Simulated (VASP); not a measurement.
All values below come from PBE GGA, VASP's PBE PAW potentials (set 64) (plane waves; VASP 6.6.1).

VASP input:

**KPOINTS**
```
Automatic mesh
0
Gamma
6 4 1
0 0 0
```

### INCAR
```
! general
SYSTEM =SrO(110) slab
PREC   =Normal
ENCUT  =450
LREAL  =.False.
LASPH  =.True.

! electronic loop
EDIFF  =1E-6
NELM   =100
NELMIN =4
ALGO   =Normal
LMAXMIX=4

! smearing
ISMEAR =0
SIGMA  =0.05

! functional
GGA    =PE

! output
LWAVE  =.False.
LCHARG =.False.
LORBIT =11
LVHAR  =.True.

! other
LDIPOL =.True.
IDIPOL =3
DIPOL  =0.5 0.5 0.5
```

File POSCAR:
```
SrO(110) slab
1
    3.6806099520     0.0000000000     0.0000000000
    0.0000000000     5.2051684990     0.0000000000
    0.0000000000     0.0000000000    26.1731336322
Sr O
6 6
Direct
  0.0000000000   0.0000000000   0.3270663382
  0.5000000000   0.5000000000   0.3911527831
  0.0000000000   0.0000000000   0.4658430764
  0.5000000000   0.5000000000   0.5341569236
  0.0000000000   0.0000000000   0.6088472169
  0.5000000000   0.5000000000   0.6729336618
  0.5000000000   0.0000000000   0.3875521296
  0.0000000000   0.5000000000   0.3316194608
  0.5000000000   0.0000000000   0.5309504523
  0.0000000000   0.5000000000   0.4690495477
  0.5000000000   0.0000000000   0.6683805392
  0.0000000000   0.5000000000   0.6124478704
```

POTCAR, in this order: Sr_sv O (PBE.64 set). Program: vasp_std. Read from the step before: WAVECAR.

The run wrote:

File OUTCAR:
```
 ion  position               nearest neighbor table
   1  0.000  0.000  0.327-   7 2.43   7 2.43   8 2.61   8 2.61   2 3.60   2 3.60   2 3.60   2 3.60
                             3 3.63
   2  0.500  0.500  0.391-   8 2.41   8 2.41   7 2.60   7 2.60  10 2.75  10 2.75   1 3.60   1 3.60
                             1 3.60   1 3.60   3 3.74   3 3.74   3 3.74   3 3.74   4 3.74
   3  0.000  0.000  0.466-   9 2.51   9 2.51  10 2.60  10 2.60   7 2.75   7 2.75   1 3.63   4 3.65
                             4 3.65   4 3.65   4 3.65   2 3.74   2 3.74   2 3.74   2 3.74   5 3.74
   4  0.500  0.500  0.534-  10 2.51  10 2.51   9 2.60   9 2.60  12 2.75  12 2.75   6 3.63   3 3.65
                             3 3.65   3 3.65   3 3.65   5 3.74   5 3.74   5 3.74   5 3.74   2 3.74
   5  0.000  0.000  0.609-  11 2.41  11 2.41  12 2.60  12 2.60   9 2.75   9 2.75   6 3.60   6 3.60
                             6 3.60   6 3.60   4 3.74   4 3.74   4 3.74   4 3.74   3 3.74
   6  0.500  0.500  0.673-  12 2.43  12 2.43  11 2.61  11 2.61   5 3.60   5 3.60   5 3.60   5 3.60
                             4 3.63
   7  0.500  0.000  0.388-   1 2.43   1 2.43   2 2.60   2 2.60   3 2.75   3 2.75
   8  0.000  0.500  0.332-   2 2.41   2 2.41   1 2.61   1 2.61
   9  0.500  0.000  0.531-   3 2.51   3 2.51   4 2.60   4 2.60   5 2.75   5 2.75
  10  0.000  0.500  0.469-   4 2.51   4 2.51   3 2.60   3 2.60   2 2.75   2 2.75
  11  0.500  0.000  0.668-   5 2.41   5 2.41   6 2.61   6 2.61
  12  0.000  0.500  0.612-   6 2.43   6 2.43   5 2.60   5 2.60   4 2.75   4 2.75
  LATTYP: Found a simple orthorhombic cell.
 ALAT       =     3.6806099520
 B/A-ratio  =     1.4142135589
 C/A-ratio  =     7.1110859269
 Subroutine PRICEL returns:
 Original cell was already a primitive cell.
...
```

File OSZICAR:
```
       N       E                     dE             d eps       ncg     rms          rms(c)
DAV:   1    -0.696683767808E+02   -0.69668E+02   -0.83528E-05  1830   0.587E-02    0.202E-02
DAV:   2    -0.696683717630E+02    0.50179E-05   -0.41502E-05  1639   0.275E-02    0.964E-03
DAV:   3    -0.696683705137E+02    0.12492E-05   -0.73261E-06  1551   0.135E-02    0.351E-03
DAV:   4    -0.696683697661E+02    0.74761E-06   -0.13506E-06   967   0.708E-03
   1 F= -.69668370E+02 E0= -.69668370E+02  d E =-.269317E-18
```

File OUTCAR:
```
------------------------ aborting loop because EDIFF is reached ----------------------------------------
  FORCE on cell =-STRESS in cart. coord.  units (eV):
  Direction    XX          YY          ZZ          XY          YZ          ZX
  --------------------------------------------------------------------------------------
  Total        3.7648261     -8.0962146     -1.4252928      0.0000000      0.0000000      0.0000000
  in kB       12.0294340    -25.8691573     -4.5541188      0.0000000      0.0000000      0.0000000
  external PRESSURE =      -6.1312807 kB  Pullay stress =       0.0000000 kB
  volume of cell :      501.43
      direct lattice vectors                 reciprocal lattice vectors
     3.680609952  0.000000000  0.000000000     0.271694098  0.000000000  0.000000000
     0.000000000  5.205168499  0.000000000     0.000000000  0.192116739  0.000000000
     0.000000000  0.000000000 26.173133632     0.000000000  0.000000000  0.038207118
 POSITION                                       TOTAL-FORCE (eV/Angst)
 -----------------------------------------------------------------------------------
      0.00000      0.00000      8.56035         0.000000      0.000000      0.001351
      1.84030      2.60258     10.23769         0.000000      0.000000     -0.001223
      0.00000      0.00000     12.19257         0.000000      0.000000      0.000283
      1.84030      2.60258     13.98056         0.000000      0.000000     -0.000283
      0.00000      0.00000     15.93544         0.000000      0.000000      0.001223
      1.84030      2.60258     17.61278         0.000000      0.000000     -0.001351
      1.84030      0.00000     10.14345         0.000000      0.000000      0.028165
      0.00000      2.60258      8.67952         0.000000      0.000000      0.025215
      1.84030      0.00000     13.89664         0.000000      0.000000      0.003021
      0.00000      2.60258     12.27650         0.000000      0.000000     -0.003021
      1.84030      0.00000     17.49361         0.000000      0.000000     -0.025215
      0.00000      2.60258     16.02968         0.000000      0.000000     -0.028165
 -----------------------------------------------------------------------------------
    total drift:                                0.000000      0.000000      0.000000
  FREE ENERGIE OF THE ION-ELECTRON SYSTEM (eV)
  ---------------------------------------------------
  free  energy   TOTEN  =       -69.6683697661 eV

  energy  without entropy=      -69.6683697661  energy(sigma->0) =      -69.66836977

 total charge

# of ion       s       p       d       tot
------------------------------------------
    1        2.017   5.767   0.268   8.052
    2        2.018   5.807   0.274   8.099
    3        2.014   5.799   0.245   8.058
    4        2.014   5.799   0.245   8.058
    5        2.018   5.807   0.274   8.099
    6        2.017   5.767   0.268   8.052
    7        1.563   3.419   0.000   4.982
    8        1.567   3.381   0.000   4.948
    9        1.562   3.408   0.000   4.970
   10        1.562   3.408   0.000   4.970
   11        1.567   3.381   0.000   4.948
   12        1.563   3.419   0.000   4.982
--------------------------------------------------
tot         21.482  55.162   1.573  78.217
```
(Selected blocks of OUTCAR.)

File OUTCAR:
```
 val. band max:       -1.0206668257   @ k =   0.0000   0.0000   0.0000

 cond. band min:       0.7922499304   @ k =   0.0000   0.0000   0.0000


 Fermi energy:        -0.7205556543

 k-point     1 :       0.0000    0.0000    0.0000
  band No.  band energies     occupation
      1     -34.8800      2.00000
      2     -34.8800      2.00000
      3     -34.1128      2.00000
      4     -34.0287      2.00000
      5     -33.4309      2.00000
      6     -33.4293      2.00000
      7     -18.0629      2.00000
      8     -18.0437      2.00000
      9     -17.2469      2.00000
     10     -17.2351      2.00000
     11     -16.8422      2.00000
     12     -16.8407      2.00000
     13     -16.8405      2.00000
     14     -16.8375      2.00000
     15     -16.5797      2.00000
     16     -16.4699      2.00000
     17     -16.4417      2.00000
     18     -16.0646      2.00000
     19     -16.0516      2.00000
     20     -16.0424      2.00000
     21     -16.0174      2.00000
     22     -15.8814      2.00000
     23     -15.6121      2.00000
     24     -15.5842      2.00000
     25     -15.3237      2.00000
     26     -15.3103      2.00000
     27     -15.3042      2.00000
     28     -15.2363      2.00000
     29     -14.4301      2.00000
     30     -14.3789      2.00000
     31      -3.2402      2.00000
     32      -3.1559      2.00000
     33      -2.6279      2.00000
     34      -2.6265      2.00000
     35      -2.4315      2.00000
     36      -2.3454      2.00000
     37      -2.2222      2.00000
     38      -2.2075      2.00000
     39      -1.9933      2.00000
     40      -1.9796      2.00000
     41      -1.9362      2.00000
     42      -1.5994      2.00000
     43      -1.5637      2.00000
     44      -1.4607      2.00000
     45      -1.1839      2.00000
     46      -1.1788      2.00000
     47      -1.0479      2.00000
     48      -1.0207      2.00000
     49       0.7922      0.00000
     50       0.8689      0.00000
     51       2.1474      0.00000
...
```

At this cut-off the stress carries a Pulay error, which pulls relaxed volumes low.

The cell is a thin slab with vacuum, built from SrO (rock salt): (110) face.
